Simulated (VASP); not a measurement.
These are r2SCAN meta-GGA, VASP's PBE PAW potentials (set 64) (plane waves; VASP) values and carry that method's errors.

VASP input:

File POSCAR:
```
Ni3Fe
1
    3.5100710901    -0.0000000000    -0.0000000000
    0.0000000000     3.5100710901    -0.0000000000
   -0.0000000000     0.0000000000     3.5100710901
Fe Ni
1 3
Direct
  0.0000000000   0.0000000000   0.0000000000
  0.0000000000   0.5000000000   0.5000000000
  0.5000000000   0.0000000000   0.5000000000
  0.5000000000   0.5000000000   0.0000000000
```

**KPOINTS**
```
Regular mesh
0
gamma
8 8 8
0 0 0
```

### INCAR
```
SYSTEM = Ni3Fe
PREC = Accurate
ENCUT = 480
EDIFF = 1E-7
NELM = 100
ALGO = Normal
LREAL = .FALSE.
LASPH = .TRUE.
ISMEAR = 1
SIGMA = 0.1
METAGGA = R2SCAN
LMIXTAU = .TRUE.
LMAXMIX = 4
ISPIN = 2
MAGMOM = 3.2 0.7 0.7 0.7
LORBIT = 10
LWAVE = .FALSE.
LCHARG = .FALSE.
ISIF = 2
```

POTCAR, in this order: Fe Ni (PBE.64 set). Program: vasp_std.

Task: What will the output report for the number of irreducible k-points (NKPTS), number of bands (NBANDS), largest plane-wave count, number of space-group operations, FFT grid (NGX, NGY, NGZ)?

Result: 
| Quantity | Result |
|---|---|
| number of irreducible k-points (NKPTS) | 35 |
| number of bands (NBANDS) | 26 |
| largest plane-wave count | 1064 |
| number of space-group operations | 48 |
| FFT grid (NGX, NGY, NGZ) | 28 × 28 × 28 |

The compound is Ni3Fe in the L1_2 structure. It was relaxed first.
